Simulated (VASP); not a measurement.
```
AlNi3
1.0
    5.04436     0.00000     0.00000
   -2.52218     4.36854     0.00000
    0.00000     0.00000    25.28374
Al Ni
5 15
Cartesian
  0.00000   2.91236   8.50284
  2.52218   1.45618  10.59828
  0.00000   0.00000  12.64187
  0.00000   2.91236  14.68546
  2.52218   1.45618  16.78090
  3.78505   0.72706   8.58493
  2.52218   2.91442   8.58493
  1.25931   0.72706   8.58493
 -1.25555   3.63725  10.59225
  0.00000   1.46258  10.59225
  1.25555   3.63725  10.59225
  1.26109   2.18427  12.64187
  2.52218   0.00000  12.64187
 -1.26109   2.18427  12.64187
  3.77773   0.73129  14.69149
  2.52218   2.90597  14.69149
  1.26663   0.73129  14.69149
 -1.26287   3.64148  16.69881
  0.00000   1.45412  16.69881
  1.26287   3.64148  16.69881
```
Starting moments (μB, in the order of the record's atoms Al Al Al Al Al Ni Ni Ni Ni Ni Ni Ni Ni Ni Ni Ni Ni Ni Ni Ni): 0.0 0.0 0.0 0.0 0.0 0.5 0.5 0.5 0.5 0.5 0.5 0.5 0.5 0.5 0.5 0.5 0.5 0.5 0.5 0.5.

Calculation: PBE GGA, VASP's PBE PAW potentials (set 64) (plane waves; VASP). Numerical set-up: PREC = Normal, LREAL = Auto, 400 eV cut-off, 6×6×1 Γ-centred mesh, first-order Methfessel-Paxton smearing of 0.10 eV, potentials Al Ni.

Estimate the cell moment, energy per atom (σ→0), band gap (on the k-mesh) with the smallest direct gap where there is one.

```
Property                                                    Result
------------------------  ----------------------------------------
band gap (on the k-mesh)  none (metal, semimetal or under 0.01 eV)
cell moment                                                3.30 μB
energy per atom (σ→0)                               -5.219 eV/atom
```

Give the moment on each site (PAW-sphere projection).

| site | moment (μB) |
|---|---|
| Al1 | -0.01 |
| Al2 | -0.01 |
| Al3 | -0.01 |
| Al4 | -0.01 |
| Al5 | -0.01 |
| Ni6 | 0.21 |
| Ni7 | 0.21 |
| Ni8 | 0.21 |
| Ni9 | 0.26 |
| Ni10 | 0.26 |
| Ni11 | 0.26 |
| Ni12 | 0.25 |
| Ni13 | 0.25 |
| Ni14 | 0.25 |
| Ni15 | 0.26 |
| Ni16 | 0.26 |
| Ni17 | 0.26 |
| Ni18 | 0.21 |
| Ni19 | 0.21 |
| Ni20 | 0.21 |

Only differences to runs with the same potentials and settings are physical.

The cell is a thin slab with vacuum, built from Ni3Al (L1_2): (111) face.
